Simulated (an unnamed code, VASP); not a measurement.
# NiSe2 (1T-NiSe2 bilayer, AA) in two plane-wave programs, part 2 of 2

Aim: how closely do two programs agree when they are given the same cell, functional and k mesh? Of the first pair: The structure shown is the start of the unnamed-code relaxation below; VASP solves that cell, so the two are compared at the walk's first step.

VASP 6.6.1 and the unnamed code.

So far: Starting point; the unnamed code: relaxation, PBE with D3(BJ).

**3. VASP: single point, PBE with D3(BJ), start cell, pair 1**

Level of this step: PBE with D3(BJ), no spin polarisation; plane waves and PAW (Se, Ni) (VASP).

The same cell, functional, mesh and smearing now go to VASP, with its own data sets.

Lines of VASP's logs that name or quote its potential files are left out.

The input, INCAR:

```
SYSTEM = NiSe2
PREC = Accurate
ENCUT = 520
EDIFF = 1E-06
NELM = 120
ISMEAR = -1
SIGMA = 0.05
LREAL = .FALSE.
ALGO = Normal
GGA = PE
IVDW = 12
NBANDS = 28
LASPH = .TRUE.
LORBIT = 11
LWAVE = .FALSE.
LCHARG = .FALSE.
ISIF = 2
LDIPOL = .TRUE.
IDIPOL = 3
DIPOL = 0.5 0.5 0.5
LVHAR = .TRUE.
GGA_COMPAT = .FALSE.
NELMDL = -8
KPAR = 2
```

The input, POSCAR:

```
NiSe2
1.0
    3.5500000000      0.0000000000      0.0000000000
   -1.7750000000      3.0743900000      0.0000000000
    0.0000000000      0.0000000000     46.1829680000
Se Ni
4 2
Direct
    0.6666667209      0.3333334418      0.4179029810
    0.3333332791      0.6666665582      0.4664378435
    0.6666667209      0.3333334418      0.5335621565
    0.3333332791      0.6666665582      0.5820970190
    0.0000000000      0.0000000000      0.4421704123
    0.0000000000      0.0000000000      0.5578295877
```

The input, KPOINTS:

```
Automatic mesh
0
Gamma
12 12 1
0 0 0
```

Potentials, in the order of the species: Se and Ni (PBE family, release 64).

Command:

```bash
$ mpirun -np 2 vasp_std
```

Numbers of over 12 decimals in the logs are rounded to 6 here.

What it wrote:

```text
[banner, memory and clock lines left out]
running    2 mpi-ranks, on    1 nodes
 distrk:  each k-point on    1 cores,    2 groups
 distr:  one band on    1 cores,    1 groups

 POSCAR found type information on POSCAR SeNi
 POSCAR found :  2 types and       6 ions
 LDA part: xc-table for (Slater+PW92), standard interpolation
 POSCAR, INCAR and KPOINTS ok, starting setup
 FFT: planning ... GRIDC
 FFT: planning ... GRID_SOFT
 FFT: planning ... GRID
 WAVECAR not read
 entering main loop
       N       E                     dE             d eps       ncg     rms          rms(c)
DAV:   1     0.338802429203E+03    0.33880E+03   -0.15060E+04  1064   0.118E+03
DAV:   2     0.206117185967E+02   -0.31819E+03   -0.30865E+03  1480   0.266E+02
DAV:   3    -0.276749562913E+02   -0.48287E+02   -0.47020E+02  1272   0.113E+02
DAV:   4    -0.299406648345E+02   -0.22657E+01   -0.22215E+01  1244   0.271E+01
DAV:   5    -0.300045900274E+02   -0.63925E-01   -0.63733E-01  1364   0.419E+00
DAV:   6    -0.300062386554E+02   -0.16486E-02   -0.16477E-02  1368   0.689E-01
DAV:   7    -0.300062899294E+02   -0.51274E-04   -0.51273E-04  1448   0.110E-01
DAV:   8    -0.300062918881E+02   -0.19587E-05   -0.19583E-05  1212   0.182E-02    0.226E+01
DAV:   9    -0.434884394168E+02   -0.13482E+02   -0.11993E+02  1308   0.199E+02    0.433E+01
DAV:  10    -0.303912750406E+02    0.13097E+02   -0.18561E+01  1300   0.790E+01    0.192E+01
DAV:  11    -0.264332134190E+02    0.39581E+01   -0.21926E+01  1388   0.987E+01    0.927E+00
DAV:  12    -0.261620426520E+02    0.27117E+00   -0.68316E+00  1404   0.306E+01    0.195E+00
DAV:  13    -0.261647214984E+02   -0.26788E-02   -0.30247E-01  1272   0.389E+00    0.152E+00
DAV:  14    -0.261535839866E+02    0.11138E-01   -0.24088E-02  1392   0.133E+00    0.928E-01
[...]
DAV:  22    -0.261477656982E+02   -0.38129E-04   -0.18008E-06   840   0.662E-03    0.278E-03
DAV:  23    -0.261477867561E+02   -0.21058E-04   -0.11836E-06   836   0.552E-03    0.120E-03
DAV:  24    -0.261478028570E+02   -0.16101E-04   -0.62660E-07   800   0.490E-03    0.137E-03
DAV:  25    -0.261478066209E+02   -0.37639E-05   -0.60258E-08   724   0.264E-03    0.976E-04
DAV:  26    -0.261478100444E+02   -0.34236E-05   -0.66495E-08   688   0.181E-03    0.578E-04
DAV:  27    -0.261478125823E+02   -0.25379E-05   -0.58915E-08   688   0.205E-03    0.418E-04
DAV:  28    -0.261478137099E+02   -0.11276E-05   -0.25509E-08   676   0.215E-03    0.232E-04
DAV:  29    -0.261478141947E+02   -0.48480E-06   -0.27204E-08   676   0.705E-04
   1 F= -.28065045E+02 E0= -.28053886E+02  d E =-.223180E-01
```

Parts of OUTCAR (step 3):

```text
ion  position               nearest neighbor table
   1  0.667  0.333  0.418-   5 2.34   5 2.34   5 2.34
   2  0.333  0.667  0.466-   5 2.34   5 2.34   5 2.34
   3  0.667  0.333  0.534-   6 2.34   6 2.34   6 2.34
   4  0.333  0.667  0.582-   6 2.34   6 2.34   6 2.34
   5  0.000  0.000  0.442-   2 2.34   1 2.34   2 2.34   2 2.34   1 2.34   1 2.34
   6  0.000  0.000  0.558-   3 2.34   4 2.34   3 2.34   3 2.34   4 2.34   4 2.34

  LATTYP: Found a hexagonal cell.
 ALAT       =     3.5500000000
 C/A-ratio  =    13.0092867606

 Subroutine GETGRP returns: Found 12 space group operations
 (whereof 12 operations were pure point group operations)

The static configuration has the point symmetry D_3d.

 Found     19 irreducible k-points:

   k-points           NKPTS =     19   k-points in BZ     NKDIM =     19   number of bands    NBANDS=     28

   dimension x,y,z NGX =    28 NGY =   28 NGZ =  350
   dimension x,y,z NGXF=    56 NGYF=   56 NGZF=  700

   ENCUT  =  520.0 eV  38.22 Ry    6.18 a.u.   6.60  6.60 85.87*2*pi/ulx,y,z

   NELECT =      44.0000    total number of electrons

 k-points in reciprocal lattice and weights: Automatic mesh
   0.00000000  0.00000000  0.00000000       0.007
   0.08333333  0.00000000  0.00000000       0.042
   0.16666667  0.00000000  0.00000000       0.042
   0.25000000  0.00000000  0.00000000       0.042
   0.33333333  0.00000000  0.00000000       0.042
   0.41666667  0.00000000  0.00000000       0.042
   0.50000000  0.00000000  0.00000000       0.021
   0.08333333  0.08333333  0.00000000       0.042
   0.16666667  0.08333333  0.00000000       0.083
[...]
0.33333333  0.25000000  0.00000000       0.083
   0.33333333  0.33333333  0.00000000       0.014

 dipolmoment           0.000000      0.000000     -0.000000 electrons x Angstroem

 average (electrostatic) potential at core
       1 -61.4999       2 -61.6205       3 -61.6205       4 -61.4999       5 -94.9029
       6 -94.9029

 E-fermi :  -2.4479

 k-point     1 :       0.0000    0.0000    0.0000
  band No.  band energies     occupation
    ...
     18      -2.9702      1.99994
     19      -2.9702      1.99994
     20      -2.9052      1.99979
     21      -2.9052      1.99979
     22      -2.5801      1.86735
     23      -1.2258      0.00000
     24      -1.2258      0.00000
     25      -1.1334      0.00000
     26      -1.1334      0.00000
     27       1.7005      0.00000
    ...

 k-point     2 :       0.0833    0.0000    0.0000
  band No.  band energies     occupation
    ...
     18      -3.3242      2.00000
     19      -3.2634      2.00000
     20      -3.1210      2.00000
     21      -3.0442      1.99999
     22      -2.4416      0.93721
     23      -1.5667      0.00000
     24      -1.4172      0.00000
     25      -1.2342      0.00000
     26      -1.1242      0.00000
     27       1.8745      0.00000
    ...

 k-point     3 :       0.1667    0.0000    0.0000
  band No.  band energies     occupation
    ...
     18      -3.7162      2.00000
     19      -3.5076      2.00000
     20      -3.4220      2.00000
     21      -3.2050      2.00000
     22      -2.4702      1.21894
     23      -2.2059      0.01569
     24      -1.9416      0.00008
     25      -1.2440      0.00000
     26      -1.0931      0.00000
     27       2.1962      0.00000
    ...

 Edisp (eV)   -1.91723

  Total       2.93853     2.93853     4.31181     0.00000     0.00000     0.00000
  in kB       9.34052     9.34052    13.70570     0.00000     0.00000     0.00000
  external pressure =       10.80 kB  Pullay stress =        0.00 kB

  energy-cutoff  :      520.00
  volume of cell :      504.04
      direct lattice vectors                 reciprocal lattice vectors
     3.550000000  0.000000000  0.000000000     0.281690141  0.162633888  0.000000000
    -1.775000000  3.074390000  0.000000000     0.000000000  0.325267777  0.000000000
     0.000000000  0.000000000 46.182968000     0.000000000  0.000000000  0.021653004

 POSITION                                       TOTAL-FORCE (eV/Angst)
 -----------------------------------------------------------------------------------
      1.77500      1.02480     19.30000         0.000000     -0.000000     -1.283368
      0.00000      2.04959     21.54148        -0.000000     -0.000000      1.335471
      1.77500      1.02480     24.64148         0.000000      0.000000     -1.335471
      0.00000      2.04959     26.88297        -0.000000      0.000000      1.283368
      0.00000      0.00000     20.42074         0.000000      0.000000      0.239151
      0.00000      0.00000     25.76223         0.000000     -0.000000     -0.239151
 -----------------------------------------------------------------------------------
    total drift:                                0.000000      0.000000     -0.000000

  FREE ENERGIE OF THE ION-ELECTRON SYSTEM (eV)
  ---------------------------------------------------
  free  energy   TOTEN  =       -28.0650451791 eV

  energy  without entropy=      -28.0427271859  energy(sigma->0) =      -28.05388618

 vacuum level on the upper side and lower side of the slab         2.331         2.331

 total charge
# of ion       s       p       d       tot
------------------------------------------
    1        1.485   2.264   0.062   3.811
    2        1.491   2.248   0.065   3.803
    3        1.491   2.248   0.065   3.803
    4        1.485   2.264   0.062   3.811
    5        0.486   0.659   8.371   9.516
    6        0.486   0.659   8.371   9.516
--------------------------------------------------
tot          6.923  10.341  16.996  34.260

[... 3 further parts left out ...]
```

This run has no spin polarisation, so a moment on Ni, if there is one, isn't seen.

**4. Differences**

Known differences besides the potentials themselves: the unnamed code cuts the interaction across the vacuum, VASP repeats the sheet with a dipole correction (LDIPOL); the data sets hold 100 valence electrons in the unnamed code (on its default PAW (the set named soft_2) files) and 44 in VASP; the cutoff is 420 eV in the unnamed code and 520 eV in VASP. Total energies have different zeros and are not compared.

Forces (eV/Å; atoms numbered as in POSCAR):

```csv
atom,"unnamed code x, y, z","VASP x, y, z"
Se1,"0.000, 0.000, -1.281","0.000, 0.000, -1.283"
Se2,"0.000, 0.000, 1.327","0.000, 0.000, 1.335"
Se3,"0.000, 0.000, -1.327","0.000, 0.000, -1.335"
Se4,"0.000, 0.000, 1.281","0.000, 0.000, 1.283"
Ni5,"0.000, 0.000, 0.238","0.000, 0.000, 0.239"
Ni6,"0.000, 0.000, -0.238","0.000, 0.000, -0.239"
```

The forces differ by 3.0 meV/Å r.m.s., which is 0.5 % of the r.m.s. force of 0.623 eV/Å (both taken over all components). Where the cell holds vacuum, a pressure given here is an average over it and none of the material.

**5. The unnamed code: relaxation, PBE with D3(BJ)**

This run makes the geometry at which the two programs are then compared.

The structure compared here is the end of the unnamed-code relaxation.

This is the run of step 2 again, met here at its other cell.

**6. VASP: single point, PBE with D3(BJ), relaxed cell, pair 2**

The same cell, functional, mesh and smearing now go to VASP, with its own data sets.

INCAR is that of step 3.

The input, POSCAR:

```
NiSe2
1.0
    3.5275727638      0.0000000000      0.0000000000
   -1.7637863819      3.0549676271      0.0000000000
    0.0000000000      0.0000000000     46.1829680623
Se Ni
4 2
Direct
    0.6666666667      0.3333333333      0.4211742980
    0.3333333333      0.6666666667      0.4747711657
    0.6666666667      0.3333333333      0.5252288343
    0.3333333333      0.6666666667      0.5788257020
    0.0000000000      0.0000000000      0.4483790168
    0.0000000000      0.0000000000      0.5516209832
```

KPOINTS is that of step 3.

Command:

```bash
$ mpirun -np 2 vasp_std
```

What it wrote:

```text
[... set-up lines as in an earlier step ...]
 entering main loop
       N       E                     dE             d eps       ncg     rms          rms(c)
DAV:   1     0.333497216946E+03    0.33350E+03   -0.14978E+04  1064   0.117E+03
DAV:   2     0.201764899654E+02   -0.31332E+03   -0.30121E+03  1424   0.265E+02
DAV:   3    -0.279254392271E+02   -0.48102E+02   -0.46539E+02  1324   0.111E+02
DAV:   4    -0.302230257827E+02   -0.22976E+01   -0.21377E+01  1280   0.264E+01
[...]
DAV:  26    -0.264340394065E+02   -0.47533E-05   -0.13039E-07   716   0.145E-03    0.564E-04
DAV:  27    -0.264340406570E+02   -0.12505E-05   -0.21218E-08   700   0.211E-03    0.411E-04
DAV:  28    -0.264340414946E+02   -0.83765E-06   -0.26217E-08   692   0.486E-04
   1 F= -.28496753E+02 E0= -.28484460E+02  d E =-.245863E-01
```

From OUTCAR (step 6):

```text
 Edisp (eV)   -2.06271

  Total       0.06913     0.06913     0.04918     0.00000     0.00000     0.00000
  in kB       0.22254     0.22254     0.15833     0.00000     0.00000     0.00000
  external pressure =        0.20 kB  Pullay stress =        0.00 kB

 POSITION                                       TOTAL-FORCE (eV/Angst)
 -----------------------------------------------------------------------------------
      1.76379      1.01832     19.45108         0.000000     -0.000000     -0.016544
     -0.00000      2.03665     21.92634        -0.000000     -0.000000      0.032160
      1.76379      1.01832     24.25663         0.000000     -0.000000     -0.032160
     -0.00000      2.03665     26.73189        -0.000000      0.000000      0.016544
      0.00000      0.00000     20.70747        -0.000000     -0.000000     -0.002937
      0.00000      0.00000     25.47549         0.000000      0.000000      0.002937
 -----------------------------------------------------------------------------------
    total drift:                               -0.000000     -0.000000     -0.000000

  FREE ENERGIE OF THE ION-ELECTRON SYSTEM (eV)
  ---------------------------------------------------
  free  energy   TOTEN  =       -28.4967532259 eV

  energy  without entropy=      -28.4721669731  energy(sigma->0) =      -28.48446010

[... 1 part as in an earlier step ...]

[... 2 further parts left out ...]
[key lines of the parts left out:]
E-fermi :  -2.7167
```

**7. Side by side**

What differs besides the data sets and the points named for the pairs above, as far as they apply: the data sets hold 100 valence electrons in the unnamed code (on its default PAW (the set named soft_2) files) and 44 in VASP. Total energies have different zeros and are not compared.

The largest component of a force difference here is 34 meV/Å. Where the cell holds vacuum, a pressure given here is an average over it and none of the material.

**8. What the set-up changes**

Further runs change the set-up of one program: the unnamed code's method, potentials or start, or VASP's data sets, cutoff or form of LDA. The table gives that difference for each run.

```
                                                           run  r.m.s. force difference (meV/Å)
                                                      as above                               13
VASP with the data sets Se_sv_GW and Ni and a cutoff of 620 eV                              6.9
```

**9. What came out**

```yaml
r_m_s_force_difference_single_point_pbe_with_d3_bj_start_cell_pair_1: 0.49 % of the r.m.s. force
r_m_s_force_difference_single_point_pbe_with_d3_bj_relaxed_cell_pair_2: 13 meV/Å
```

**Reading.** The r.m.s. force difference is 13 meV/Å (single point, PBE with D3(BJ), relaxed cell, pair 2), beyond the 12 meV/Å picked in this series as the mark of a large difference. The data sets hold unlike numbers of valence electrons (100 in the unnamed code and 44 in VASP), so part of the differences may come from the potentials. Single point, PBE with D3(BJ), relaxed cell, pair 2, VASP with the data sets Se_sv_GW and Ni and a cutoff of 620 eV: r.m.s. force difference goes from 13 to 6.9 meV/Å. Such differences can come from data sets, numerical settings and the points named under the comparisons, not from the functional's error against experiment.

[Lines on the potential files, build, host, timing and source positions are cut from VASP's logs without a mark.]

[Logs are printed without paths, hosts, clocks, repeated set-up lines and the standing remarks that a program may print on its own settings, such as how far it seeks lower states.]

[Hosts, paths, dates, database ids (printed as entryN), source tags and the programs' standing remarks are cut or masked in the printed files.]

[VASP runs that did not converge can be left out without a line of their own.]
